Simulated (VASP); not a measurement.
VASP runs on Ta (bcc) share one base input (PBE GGA, plane waves, VASP's PBE PAW potentials (set 64)) and change the settings named in each case.

### INCAR
```
SYSTEM = Ta
PREC = Accurate; ENCUT = 550; LREAL = .False.
LASPH = .True.
EDIFF = 1E-7; NELM = 100; ALGO = Normal
LMAXMIX = 6
ISMEAR = 1; SIGMA = 0.1
GGA = PE
ISIF = 2
LWAVE = .False.; LCHARG = .False.
```

**POSCAR**
```
Ta
1
   -1.6500000000     1.6500000000     1.6500000000
    1.6500000000    -1.6500000000     1.6500000000
    1.6500000000     1.6500000000    -1.6500000000
Ta
1
Direct
  0.0000000000   0.0000000000   0.0000000000
```

### KPOINTS
```
K-points
0
Gamma
 13 13 13
```

POTCAR, in this order: Ta_pv (PBE.64 set). Program: vasp_std.

| change | electronic steps |
|---|---|
| base run | 12 |
| NBANDS = 7, NEDOS = 601 | 12 |
| NBANDS = 8, NEDOS = 601 | 11 |
| NBANDS = 10, NEDOS = 601 | 11 |
| NBANDS = 14, NEDOS = 601 | 13 |
| NBANDS = 22, NEDOS = 601 | 13 |
| NBANDS = 38, NEDOS = 601 | 13 |
| NBANDS = 70, NEDOS = 601 | 11 |
| NBANDS = 134, NEDOS = 601 | 13 |

The compound is Ta in the bcc structure. The cell was not relaxed at this level.
